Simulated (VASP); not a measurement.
Given:

```
Ru
1.0
    1.35352    -2.34437     0.00000
    1.35352     2.34437     0.00000
    0.00000     0.00000     4.26302
Ru
2
Direct
  0.33333   0.66667   0.25000
  0.66667   0.33333   0.75000
```

Method: r2SCAN meta-GGA, VASP's PBE PAW potentials (set 64) (plane waves; VASP 6.6.1). Numerical set-up: 480 eV cut-off, 18×18×10 Γ-centred mesh, first-order Methfessel-Paxton smearing of 0.10 eV, potentials Ru_pv.

Each row applies one change to this cell, which was relaxed at other settings and keeps the small stress of the first row; at a fixed cut-off the stress holds a Pulay part, so it need not integrate to ΔE exactly. Stress is in GPa, positive when the cell is compressed.

| change | ΔE (meV/atom) | σxx | σyy | σzz | largest shear component, with its sign (GPa) | largest force (eV/Å) |
|---|---|---|---|---|---|---|
| none | 0.0 | 0.16 | 0.16 | 1.39 | 0.00 | 0.000 |
| biaxial strain of +0.5 % in the xy plane | 1.4 | -3.69 | -3.69 | -0.63 | 0.00 | 0.000 |
| biaxial strain of -0.5 % in the xy plane | 1.9 | 4.25 | 4.25 | 3.52 | 0.00 | 0.000 |
| biaxial strain of +1.0 % in the xy plane | 5.9 | -7.32 | -7.32 | -2.53 | 0.00 | 0.000 |
| biaxial strain of -1.0 % in the xy plane | 7.4 | 8.62 | 8.62 | 5.71 | 0.00 | 0.000 |
| biaxial strain of +1.5 % in the xy plane | 13.5 | -10.75 | -10.75 | -4.30 | 0.00 | 0.000 |
| biaxial strain of -1.5 % in the xy plane | 16.5 | 13.31 | 13.31 | 7.88 | 0.00 | 0.000 |
| biaxial strain of +2.0 % in the xy plane | 24.0 | -13.98 | -13.98 | -5.97 | 0.00 | 0.000 |
| biaxial strain of -2.0 % in the xy plane | 29.7 | 18.35 | 18.35 | 10.06 | 0.00 | 0.000 |
| biaxial strain of +2.5 % in the xy plane | 37.3 | -17.01 | -17.01 | -7.55 | 0.00 | 0.000 |
| biaxial strain of -2.5 % in the xy plane | 47.2 | 23.68 | 23.68 | 12.35 | 0.00 | 0.000 |
| biaxial strain of +3.0 % in the xy plane | 53.2 | -19.84 | -19.84 | -9.07 | 0.00 | 0.000 |
| biaxial strain of -3.0 % in the xy plane | 69.1 | 29.30 | 29.30 | 14.81 | 0.00 | 0.000 |

Failed runs are left out, and for metals the shear rows, which the mesh's noise covers.

The compound is Ru in the hcp structure.
